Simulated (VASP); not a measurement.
# LuP in VASP: a series of runs, part 2 of 2

VASP 6.6.1.

## (3) Single point, PBEsol (21.50 Å³/atom)

This run uses another cell than the first one, of 21.50 Å³/atom.

File INCAR:

```
PREC = Accurate
ENCUT = 520
EDIFF = 1E-6
ISMEAR = 0
SIGMA = 0.05
LREAL = False
LASPH = True
NELM = 100
ALGO = Normal
ISIF = 2
LWAVE = False
LCHARG = False
GGA = PS
NBANDS = 22
```

File KPOINTS:

```
regular mesh
0
Gamma
  10 10 8
```

File POSCAR:

```
LuP
1.0
    3.7946318403      0.0000000000      0.0000000000
   -1.8973159201      3.2862475717      0.0000000000
    0.0000000000      0.0000000000      3.4488573112
Lu P
1 1
Direct
    0.0000000000      0.0000000000      0.0000000000
    0.6666666667      0.3333333333      0.5000000000
```

Potentials or basis: VASP PAW PBE potentials, release 64 (Lu, P).

Run with:

```sh
$ cat potpaw_PBE.64/Lu/POTCAR potpaw_PBE.64/P/POTCAR > POTCAR
$ mpirun -np 1 vasp_std > vasp.out
```

It took 89 s on 1 thread of Intel Xeon 8259CL, shared host; peak memory 0.22 GiB.

It converged, with:

| Property | Result |
| --- | --- |
| Free energy | -13.1841 eV |
| Pressure | -1.4 GPa |
| Band gap on the k mesh | zero (bands 15 and 16 overlap by 0.34 eV) |

Levels at points of the mesh, in eV from the Fermi level:
| k point | band 13 | band 14 | band 15 | band 16 | band 17 | band 18 |
| --- | --- | --- | --- | --- | --- | --- |
| (0.00, 0.00, 0.00) | -1.30 | -1.30 | -0.33 | 0.55 | 3.02 | 4.67 |
| (0.50, 0.00, 0.00) | -4.58 | -0.66 | -0.63 | -0.29 | 3.94 | 4.77 |
| (0.00, 0.00, 0.50) | -4.62 | -0.50 | -0.50 | 1.84 | 1.84 | 3.81 |
| (0.50, 0.00, 0.50) | -3.76 | -2.90 | -1.94 | 0.60 | 4.47 | 5.01 |

Caveat: the PAW data sets were made with another functional, which shifts forces and pressure a little; spin-orbit coupling is left out, which moves the levels of the heavy elements.

## (4) Single point, PBEsol (21.93 Å³/atom)

This run uses another cell than the first one, of 21.93 Å³/atom.

File INCAR:

```
PREC     = Accurate       # precision mode
ENCUT    = 520            # plane-wave cutoff, eV
EDIFF    = 1E-7           # SCF threshold, eV
ISMEAR   = 0              # smearing method
SIGMA    = 0.05           # smearing width, eV
LREAL    = False          # projectors in reciprocal space
LASPH    = True           # aspherical terms in the spheres
NELM     = 100            # most SCF steps
ALGO     = Normal         # electronic algorithm
ISIF     = 2              # what is computed and relaxed
LWAVE    = False          # write WAVECAR
LCHARG   = False          # write CHGCAR
GGA      = PS             # functional
NBANDS   = 22             # bands
```

KPOINTS is that of step 3.

File POSCAR:

```
LuP
1.0
    3.8217567217      0.0000000000      0.0000000000
   -1.9108783608      3.3097384080      0.0000000000
    0.0000000000      0.0000000000      3.4667427114
Lu P
1 1
Direct
    0.0000000000      0.0000000000      0.0000000000
    0.6666666667      0.3333333333      0.5000000000
```

Potentials or basis: VASP PAW PBE potentials, release 64 (Lu, P).

Run with:

```sh
$ cat potpaw_PBE.64/Lu/POTCAR potpaw_PBE.64/P/POTCAR > POTCAR
$ mpirun -np 1 vasp_std > vasp.out
```

OUTCAR:

```text
PREC = Accurate
   ENCUT = 520
   EDIFF = 1E-7
   ISMEAR = 0
   LREAL = False
   LASPH = True
   NELM = 100
   ISIF = 2
   GGA = PS

 ion  position               nearest neighbor table
   1  0.000  0.000  0.000-   2 2.81   2 2.81   2 2.81   2 2.81   2 2.81   2 2.81
   2  0.667  0.333  0.500-   1 2.81   1 2.81   1 2.81   1 2.81   1 2.81   1 2.81

  LATTYP: Found a hexagonal cell.
 ALAT       =     3.8217567217
 C/A-ratio  =     0.9071071143

  Lattice vectors:

[... 786 lines left out ...]

------------------------ aborting loop because EDIFF is reached ----------------------------------------

  FORCE on cell =-STRESS in cart. coord.  units (eV):
  Direction    XX          YY          ZZ          XY          YZ          ZX
  --------------------------------------------------------------------------------------
  -------------------------------------------------------------------------------------
  Total       -0.8175421     -0.8175421     -0.7977163     -0.0000000      0.0000000      0.0000000
  in kB      -29.8704944    -29.8704944    -29.1461181     -0.0000000      0.0000000      0.0000000
  external PRESSURE =     -29.6290357 kB  Pullay stress =       0.0000000 kB

 VOLUME and BASIS-vectors are now :
 -----------------------------------------------------------------------------
  energy-cutoff  :      520.00
  volume of cell :       43.85
      direct lattice vectors                 reciprocal lattice vectors
     3.821756722  0.000000000  0.000000000     0.261659774  0.151069341  0.000000000
    -1.910878361  3.309738408  0.000000000     0.000000000  0.302138682  0.000000000
     0.000000000  0.000000000  3.466742711     0.000000000  0.000000000  0.288455211

 POSITION                                       TOTAL-FORCE (eV/Angst)
 -----------------------------------------------------------------------------------
      0.00000      0.00000      0.00000        -0.000000      0.000000      0.000000
      1.91088      1.10325      1.73337         0.000000     -0.000000      0.000000
 -----------------------------------------------------------------------------------
    total drift:                               -0.000000      0.000000      0.000000

  FREE ENERGIE OF THE ION-ELECTRON SYSTEM (eV)
  ---------------------------------------------------
  free  energy   TOTEN  =       -13.1728331110 eV

  energy  without entropy=      -13.1724472958  energy(sigma->0) =      -13.17264020
```

Wall time 84 s (1 thread of Intel Xeon 8259CL, shared host); peak memory 0.21 GiB.

What came out:

- Free energy: -13.1728 eV
- Pressure: -3.0 GPa
- Band gap on the k mesh: zero (bands 15 and 16 overlap by 0.30 eV)

Caveat: the PAW data sets were made with another functional, which shifts forces and pressure a little; spin-orbit coupling is left out, which moves the levels of the heavy elements.

## (5) Single point, PBEsol (atom 2 (P) moved 0.05 Å along z)

File INCAR:

```
SYSTEM = LuP
ALGO = Normal
EDIFF = 1E-6
ENCUT = 520
GGA = PS
ISIF = 2
ISMEAR = 0
LASPH = .TRUE.
LCHARG = .TRUE.
LELF = .TRUE.
LREAL = .FALSE.
LVHAR = .TRUE.
LWAVE = .FALSE.
NBANDS = 22
NELM = 60
PREC = Accurate
SIGMA = 0.05
```

File KPOINTS:

```
k-points
0
G
  10 10 8
  0 0 0
```

File POSCAR:

```
LuP
1.0
    3.7666626651      0.0000000000      0.0000000000
   -1.8833313325      3.2620255554      0.0000000000
    0.0000000000      0.0000000000      3.4316334562
Lu P
1 1
Direct
    0.0000000000      0.0000000000      0.0000000000
    0.6666666667      0.3333333333      0.5145703207
```

Run with:

```sh
$ cat potpaw_PBE.64/Lu/POTCAR potpaw_PBE.64/P/POTCAR > POTCAR
$ mpirun -np 1 vasp_std > vasp.out
```

Run time: 1.8 min. Hardware: 1 thread of Intel Xeon 8259CL, shared host; peak memory 0.23 GiB.

It converged, with:

```yaml
Free_energy: -13.1826 eV
Pressure: 0.5 GPa
Largest_force: 0.177 eV/Å
Band_gap_on_the_k_mesh: zero (bands 15 and 16 overlap by 0.20 eV)
```

Forces on the atoms (eV/Å):
```
Lu   0.000  0.000  0.177
P    0.000  0.000 -0.177
```

Stress tensor (GPa, compression positive):
```
0.45 0.00 0.00
0.00 0.45 0.00
0.00 0.00 0.53
```

Levels at points of the mesh, in eV from the Fermi level:
```tsv
k point	band 11	band 12	band 13	band 14	band 15	band 16	band 17	band 18	band 19	band 20
(0.00, 0.00, 0.00)	-4.49	-4.49	-1.18	-1.18	-0.30	0.76	3.29	4.84	4.84	5.32
(0.50, 0.00, 0.00)	-4.47	-4.44	-4.42	-0.53	-0.50	-0.18	4.11	4.99	5.27	5.84
(0.00, 0.00, 0.50)	-4.49	-4.44	-4.44	-0.37	-0.37	1.96	1.96	4.00	4.00	5.66
(0.50, 0.00, 0.50)	-4.47	-4.44	-3.68	-2.80	-1.84	0.73	4.68	5.23	5.58	7.24
```

Caveat: the cell differs from its parent crystal (atom 2 (P) moved 0.05 Å along z); the PAW data sets were made with another functional, which shifts forces and pressure a little; spin-orbit coupling is left out, which moves the levels of the heavy elements.

## (6) Overview

| cell | gap on the mesh (eV) | pressure (GPa) |
| --- | --- | --- |
| a = 3.767, b = 3.767, c = 3.432 Å, angles 90.0, 90.0, 120.0°, 2 atoms, atomic positions A | none | 0.4 |
| a = 3.795, b = 3.795, c = 3.449 Å, angles 90.0, 90.0, 120.0°, 2 atoms, atomic positions A | none | -1.4 |
| a = 3.822, b = 3.822, c = 3.467 Å, angles 90.0, 90.0, 120.0°, 2 atoms, atomic positions A | none | -3.0 |
| a = 3.767, b = 3.767, c = 3.432 Å, angles 90.0, 90.0, 120.0°, 2 atoms, atomic positions B | none | 0.5 |

Alike in all rows: task single point; level PBEsol; potentials or basis VASP PAW PBE potentials, release 64 (Lu, P); no spin polarisation; k mesh 10 × 10 × 8; cutoff (eV) 520; smearing gaussian 0.05 eV.

Caveats: the PAW data sets were made with another functional, which shifts forces and pressure a little; spin-orbit coupling is left out, which moves the levels of the heavy elements.

Absolute energies hang on the potentials; compare differences alone.
